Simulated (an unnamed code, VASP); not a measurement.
# Cross-check of P (blue phosphorene 4 layers, AA') between VASP and the unnamed code

Aim: how closely do two programs agree when they are given the same cell, functional and k mesh? Of the first pair: The structure shown is the start of the unnamed-code relaxation below; VASP solves that cell, so the two are compared at the walk's first step.

Main program and level: unnamed code; plane waves, with VASP 6.6.1 beside it; PBE with D3(BJ).

## Step 1: Starting point

The cell holds 8 atoms: 8 P. Its edges and angles: a = 3.280 Å, b = 3.280 Å, c = 60.160 Å, α = 90.0°, β = 90.0°, γ = 120.0°. Vacuum lies along c.

Coordinates:

```cif
data_structure
_symmetry_space_group_name_H-M 'P 1'
_symmetry_Int_Tables_number 1
_cell_length_a 3.2800
_cell_length_b 3.2800
_cell_length_c 60.1600
_cell_angle_alpha 90.000
_cell_angle_beta 90.000
_cell_angle_gamma 120.000
_cell_volume 560.51
loop_
_atom_site_label
_atom_site_type_symbol
_atom_site_fract_x
_atom_site_fract_y
_atom_site_fract_z
_atom_site_occupancy
P1 P 0.66667 0.33333 0.37899 1
P2 P 0.33333 0.66667 0.39960 1
P3 P 0.33333 0.66667 0.45279 1
P4 P 0.66667 0.33333 0.47340 1
P5 P 0.66667 0.33333 0.52660 1
P6 P 0.33333 0.66667 0.54721 1
P7 P 0.33333 0.66667 0.60040 1
P8 P 0.66667 0.33333 0.62101 1
```

## Step 2: unnamed code: relaxation, PBE with D3(BJ)

The unnamed code runs on its default PAW (the set named soft_2) files.

The two programs are compared at the cell with which this relaxation starts, whose forces are those of its first step.

File input.yaml:

```yaml
crystal:
  lattice:
    - [3.28, 0.0, 0.0]
    - [-1.64, 2.8405633244, 0.0]
    - [0.0, 0.0, 60.1600000008]
  atoms:
    - { symbol: P, position: [0.6666666667, 0.3333333333, 0.3789893617] }
    - { symbol: P, position: [0.3333333333, 0.6666666667, 0.3996010638] }
    - { symbol: P, position: [0.3333333333, 0.6666666667, 0.4527925532] }
    - { symbol: P, position: [0.6666666667, 0.3333333333, 0.4734042553] }
    - { symbol: P, position: [0.6666666667, 0.3333333333, 0.5265957447] }
    - { symbol: P, position: [0.3333333333, 0.6666666667, 0.5472074468] }
    - { symbol: P, position: [0.3333333333, 0.6666666667, 0.6003989362] }
    - { symbol: P, position: [0.6666666667, 0.3333333333, 0.6210106383] }
  periodic: [true, true, false]
kpoints:
  mp_grid: { grid: [12, 12, 1] }
hamiltonian:
  xc: pbe
  dispersion: d3bj
scf:
  occupations: { method: fermi_dirac, width: 0.05 }
  convergence: { dr2_threshold: 1.0e-09 }
relax:
  f_tol: 0.004
  max_steps: 90
  cell: {}
output:
  write_potential: true
  write_density: true
  volumetric_format: npy
```

Command:

```
$ dft run input.yaml --threads 2 --pin off --max-ram 3072MiB --backend cpu --events-out ev --progress --plain --runs-dir out
```

Numbers of over 12 decimals in the logs are rounded to 6 here.

The program printed:

```text
Warning: relax.cell: scf.convergence.dr2_threshold = 1e-9 eV is looser than the 1.32627401878e-10 eV advised for a relaxation that steers and ends on the stress (1e-10 eV for each atom of the cell: 8, times the square of relax.cell.stress_2d_tol = 0.05 N/m over 24.6 Å (the atoms' height at the walk's start and 5 Å past either face), 2.036e-2 GPa, over a crystal's default 0.05). What an SCF threshold leaves in a stress goes as its square root, and in the free energy as the threshold itself, and one threshold admits the most on a small cell: [figures from the program's tests cut] Set scf.convergence.dr2_threshold to 1.32627401878e-10 eV or tighter. [rest of the remark cut]
Engine: dft, aarch64-unknown-linux-gnu
Pseudopotentials: kind: paw
Pseudopotential: P, paw, valence charge 5, recommended cutoff 420 eV (normal), P.paw
Functional definition: PBE
  parameter kappa = 0.804
  parameter beta = 0.066725
  exchange = pbe_x(kappa = kappa, mu = beta*pi^2/3)
  correlation = pbe_c(beta = beta)
Crystal: 8 atoms, lattice volume = 560.514 Å³
Basis set: ecut = 420 eV, 11169 PW (Γ), exchange–correlation on 48×48×810 points (8 copies of the dense FFT grid, shifted against one another)
Bands: 28, of which v1, the nominal top of the filled ones, is band 20 counted from 1 (19 counted from 0)
Symmetry: 12 space group operations
Space group: P-6m2 (ITA 187), of the structure as read, at distance tolerance 8.2e-5 Å
k-points: 19 of 144 (time reversal used)
Non-local potential: P, projectors of the file, l = 0: 2, l = 1: 2, l = 2: 2
PAW form: soft (Blöchl's): semilocal exchange-correlation on the pseudo side does not see the compensation charge
PAW one-centre angular grid: P, 110 points (default); XC on 64 Gauss nodes
Initial density: superposition of atomic densities (neutral atoms: chi_scale 0, normalization atom), corrected by the library's trained network
Initial wavefunctions: pseudopotential atomic-orbital guess
Functional: x = pbe(κ = 0.804, μ = 0.219515), c = pbe(β = 0.066725)
SCF iter   1: F=—  HF=-6046.945624 eV  |F-HF|=—  |Δ(HF+E_count)|=         —  Δρ=1.36e-3  dr2=4.88e-2  ethr=1.77e-3  ⟨swp⟩=12.3  Hψ=4445  notcnv=0
preconditioner: auto → LDOS  [metal: Δε(μ)=0.009 eV  Ē_g=8.729 eV  σ=0.050 eV  W_gap=0.05  n_scr=32 (ndim 8)  ℏωp=9.9 eV  f_vac=0.687  D(μ)=2.66/eV (n_scr^D=16)  β→1.0]
SCF iter   2: F=—  HF=-6046.942858 eV  |F-HF|=—  |Δ(HF+E_count)|=   2.77e-3  Δρ=5.86e-4  dr2=7.93e-3  ethr=1.22e-4  ⟨swp⟩=3.8  Hψ=1317  notcnv=0  defer=23
SCF iter   3: F=—  HF=-6046.942072 eV  |F-HF|=—  |Δ(HF+E_count)|=   7.86e-4  Δρ=2.48e-4  dr2=4.77e-3  ethr=1.98e-5  ⟨swp⟩=3.2  Hψ=1068  notcnv=0  defer=23
SCF iter   4: F=—  HF=-6046.941693 eV  |F-HF|=—  |Δ(HF+E_count)|=   3.78e-4  Δρ=1.19e-4  dr2=1.59e-3  ethr=1.19e-5  ⟨swp⟩=1.5  Hψ=582  notcnv=0  defer=23
SCF iter   5: F=—  HF=-6046.941592 eV  |F-HF|=—  |Δ(HF+E_count)|=   1.01e-4  Δρ=4.59e-5  dr2=1.50e-4  ethr=3.97e-6  ⟨swp⟩=2.0  Hψ=688  notcnv=0  defer=23
SCF iter   6: F=—  HF=-6046.941583 eV  |F-HF|=—  |Δ(HF+E_count)|=   9.76e-6  Δρ=1.58e-5  dr2=1.30e-5  ethr=3.75e-7  ⟨swp⟩=2.5  Hψ=830  notcnv=0  defer=23
SCF iter   7: F=—  HF=-6046.941590 eV  |F-HF|=—  |Δ(HF+E_count)|=   6.95e-6  Δρ=7.01e-6  dr2=1.81e-6  ethr=3.24e-8  ⟨swp⟩=3.1  Hψ=1005  notcnv=0  defer=23
SCF iter   8: F=—  HF=-6046.941612 eV  |F-HF|=—  |Δ(HF+E_count)|=   2.22e-5  Δρ=1.59e-6  dr2=8.82e-8  ethr=4.53e-9  ⟨swp⟩=3.1  Hψ=1029  notcnv=0  defer=22
SCF iter   9: F=—  HF=-6046.941612 eV  |F-HF|=—  |Δ(HF+E_count)|=   1.98e-8  Δρ=8.26e-7  dr2=2.01e-8  ethr=2.20e-10  ⟨swp⟩=3.3  Hψ=1124  notcnv=0  defer=22
SCF iter  10: F=-6046.941612 eV  HF=-6046.941612 eV  |F-HF|=5.33e-10  |Δ(HF+E_count)|=   1.77e-9  Δρ=1.22e-7  dr2=3.02e-10  ethr=2.50e-12  ⟨swp⟩=10.3  Hψ=4859  notcnv=0
SCF 1 converged in 10 iterations: F = -6046.941612 eV  dr2 = 3.02e-10
  greatest PAW one-centre occupation: 0.822 electrons in one spin orbital (limit 2), on the P atom at site 5 (counted from 0), in its partial waves of l = 0
relax step   1: F+E_penalty+E_count = -6046.94161178 eV  Δ(F+E_penalty+E_count) = +0.000e0 eV  max|allowed force component| = 4.225e-1 eV/Å  Δτ_max = 0.0000 Å  P = -2.046 N/m  Ω = 560.514 Å³  fix = [c, alpha, beta]  reactions: c -0.000 N/m  (10 SCF iters, accepted)
[...]
relax step  11: F+E_penalty+E_count = -6047.31878017 eV  Δ(F+E_penalty+E_count) = -9.194e-5 eV  max|allowed force component| = 6.912e-4 eV/Å  Δτ_max = 0.0150 Å  P = -0.001 N/m  Ω = 549.729 Å³  energy of the carried Pulay correction = +4.078e-4 eV  fix = [c, alpha, beta]  reactions: c -0.000 N/m  (8 SCF iters, accepted)
[...]
relax step  12: F+E_penalty+E_count = -6047.31845004 eV  Δ(F+E_penalty+E_count) = +3.301e-4 eV  max|allowed force component| = 7.442e-4 eV/Å  Δτ_max = 0.0000 Å  P = -0.014 N/m  Ω = 549.729 Å³  fix = [c, alpha, beta]  reactions: c -0.000 N/m  stress off target by 1.37e-2 N/m on what of the cell is left free  SCF on the basis re-selected at this cell (its energy is not comparable with the rows above)  (4 SCF iters)
basis re-selected at this cell: Δ(F+E_penalty+E_count) = +3.301e-4 eV, ΔP = -0.012 N/m vs the last step (what re-selecting the basis moved, of the pressure what is left beyond the Pulay correction that the steps carried, after the strain that the cell walked since its last selection, with what the two solves' SCF thresholds leave and, on support functions, any second-order correction that the steps lacked; it is no m [...]
WARN: The output density's exchange-correlation potential varies sharply where the density is thin. Do not read a vacuum level from v_tot or v_xc, or from such a field of the output density. On a cell that repeats whose density bears no net charge and no dipole along the vacuum's axis use v_es (v_loc + v_h of the components); under efield.dipole_correction with no amplitude use v_es + v_field, which holds any externa [...]
SCF converged after 4 iterations
Free energy (F): -6047.318450 eV
Harris-Foulkes:  -6047.318450 eV  (|F-HF|=5.41e-10)
Internal energy: -6047.318448 eV  (E = F + TS)
E sigma→0 (E₀):  -6047.318449 eV
Entropy (-TS):   -0.000002 eV (-0.000 meV/atom)
Fermi energy:    -5.021514 eV
--- Per-component energies (eV) ---
  E_band       = -456.648829
  E_kinetic    = 557.926232
  E_local      = -132755.930818  (includes V_loc(G=0)·N_el)
  E_nonlocal   = 272.308029
  E_hartree    = 66005.566662
  E_xc         = -488.748173
  E_vxc        = -481.718923  (∫ρ·V_xc dr)
  E_paw        = -4554.793152  (= ΣΔE_a)
  E_vpaw       = -60.372808  (= ΣTr[D̂ρ^β])
  E_aug_tail   = 0.000026  (compensation charges beyond the density's cutoff)
  E_ewald      = 64918.489297
  E_disp       = -2.136551  (pairwise vdW)
  E_smearing   = -0.000002  (= −TS)
  E_closure    = 0.000000  (closes the sum)
  Σ components = -6047.318450   (vs F -6047.318450, Δ=0.00e0)
--- Forces (eV/Å), atoms counted from 1 ---
  atom   1  P      0.00000000    -0.00000000    -0.00016167
  atom   2  P      0.00000000     0.00000000     0.00017270
  atom   3  P      0.00000000     0.00000000    -0.00023424
  atom   4  P     -0.00000000    -0.00000000     0.00074415
  atom   5  P     -0.00000000    -0.00000000    -0.00074415
  atom   6  P      0.00000000     0.00000000     0.00023424
  atom   7  P      0.00000000     0.00000000    -0.00017270
  atom   8  P      0.00000000    -0.00000000     0.00016167
  max |Σ_I F_I| component: 2.71e-19 eV/Å
--- 2D stress c σ (N/m, compression-positive) ---
       -0.013659      -0.000000       0.000000
       -0.000000      -0.013659      -0.000000
        0.000000       0.000000       0.000000
  P = ½ c Tr σ = -0.0137 N/m
--- Band table (eV; the first three rows and the last of 19) ---
  k-point 0: bands = [... 16 lower, -6.1898, -6.1884, -6.1884, -5.8411, -2.1983, -2.1983, -2.1803, -2.1776, ... 4 higher]
  k-point 1: bands = [... 16 lower, -6.4486, -6.4470, -6.3050, -5.7889, -2.5159, -2.4868, -2.4576, -2.4387, ... 4 higher]
  k-point 2: bands = [... 16 lower, -7.0019, -6.6759, -6.1473, -5.6774, -3.2383, -3.1923, -3.1401, -3.0973, ... 4 higher]
  k-point 18: bands = [... 16 lower, -7.9195, -7.7227, -7.7020, -7.6831, -4.3407, -4.1869, -3.9990, -3.8459, ... 4 higher]
  the weakly bound empty levels are not read free of the cell's end (no_gap_told)
--- Relaxed structure (11 steps of the walk, 9 accepted, 1 SCFs on fresh bases) ---
  F+E_penalty+E_count = -6047.31845004 eV   max|allowed force component| = 7.442e-4 eV/Å   (the final SCF, on the basis selected at the relaxed cell)
  cell:  # Å, volume = 549.7290 Å³
    - [3.248292, 0.0, 0.0]
    - [-1.624146, 2.813104, 0.0]
    - [0.0, 0.0, 60.1600000008]
  atoms:
    - { symbol: P, position: [0.666667, 0.333333, 0.361099] }
    - { symbol: P, position: [0.333333, 0.666667, 0.381822] }
    - { symbol: P, position: [0.333333, 0.666667, 0.446835] }
    - { symbol: P, position: [0.666667, 0.333333, 0.467555] }
    - { symbol: P, position: [0.666667, 0.333333, 0.532445] }
    - { symbol: P, position: [0.333333, 0.666667, 0.553165] }
    - { symbol: P, position: [0.333333, 0.666667, 0.618178] }
    - { symbol: P, position: [0.666667, 0.333333, 0.638901] }
```

Elapsed: 5.5 min, on 2 threads of Arm Neoverse N1, shared host; peak memory 0.77 GiB.

(Part 1 of 2 ends here.)

[Lines on the potential files, build, host, timing and source positions are cut from VASP's logs without a mark.]

[Logs are printed without paths, hosts, clocks, repeated set-up lines and the standing remarks that a program may print on its own settings, such as how far it seeks lower states.]

[Hosts, paths, dates, database ids (printed as entryN), source tags and the programs' standing remarks are cut or masked in the printed files.]

[VASP runs that did not converge can be left out without a line of their own.]
